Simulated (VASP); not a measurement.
Method: PBE GGA, VASP's PBE PAW potentials (set 64) (plane waves; VASP).

A VASP calculation is set up with these files.

**KPOINTS**
```
kpoints
0
gamma
3 7 1
0 0 0
```

POSCAR:
```
Sr(211) slab
1.0
 10.4258731184   0.0000000000   0.0000000000
  0.0000000000   4.2563446135   0.0000000000
  0.0000000000   0.0000000000  29.5948569571
Sr
12
Cart
  6.9505855542   1.0640861534   8.0395612718
  0.0000000000   3.1922584601   9.2682805430
  3.4752875642   1.0640861534  10.4969702193
  6.9505855542   3.1922584601  11.7256894904
  0.0000000000   1.0640861534  12.9543791667
  3.4752875642   3.1922584601  14.1830688430
  6.9505855542   1.0640861534  15.4117881141
 10.4258731184   3.1922584601  16.6404777904
  3.4752875642   1.0640861534  17.8691674667
  6.9505855542   3.1922584601  19.0978867378
  0.0000000000   1.0640861534  20.3265764141
  3.4752875642   3.1922584601  21.5552956853
```

**INCAR**
```
SYSTEM = Sr(211) slab
PREC = Normal; ENCUT = 400; LREAL = .FALSE.
LASPH = .TRUE.
EDIFF = 1E-5; NELM = 100; NELMIN = 4
ALGO = Normal; LMAXMIX = 4
ISMEAR = 1; SIGMA = 0.1
GGA = PE
IBRION = 2; NSW = 50; ISIF = 2
EDIFFG = -0.03
LWAVE = .TRUE.; LCHARG = .FALSE.
DIPOL = 0.5 0.5 0.5
LDIPOL = .TRUE.; IDIPOL = 3
```

POTCAR, in this order: Sr_sv (PBE.64 set). Program: vasp_std.

### Question
Estimate the energy per atom (σ→0), band gap (on the k-mesh).

### Answer

| Property | Value |
|---|---|
| energy per atom (σ→0) | -1.455 eV/atom |
| band gap (on the k-mesh) | none (metal, semimetal or under 0.01 eV) |

### OSZICAR
```
...
   6 F= -.17458565E+02 E0= -.17458034E+02  d E =-.109910E-02
       N       E                     dE             d eps       ncg     rms          rms(c)
DAV:   1    -0.174524454179E+02    0.61148E-02   -0.42559E+00  1152   0.639E+00    0.477E-01
DAV:   2    -0.174598356968E+02   -0.73903E-02   -0.95181E-02  1184   0.101E+00    0.218E-01
DAV:   3    -0.174605595279E+02   -0.72383E-03   -0.93580E-03  1856   0.198E-01    0.971E-02
DAV:   4    -0.174606015478E+02   -0.42020E-04   -0.19397E-04  1368   0.325E-02    0.690E-02
DAV:   5    -0.174606033314E+02   -0.17836E-05   -0.96238E-05  1024   0.176E-02
   7 F= -.17460603E+02 E0= -.17460396E+02  d E =-.313784E-02
```

The cell is a thin slab with vacuum, built from Sr (fcc): (211) face.
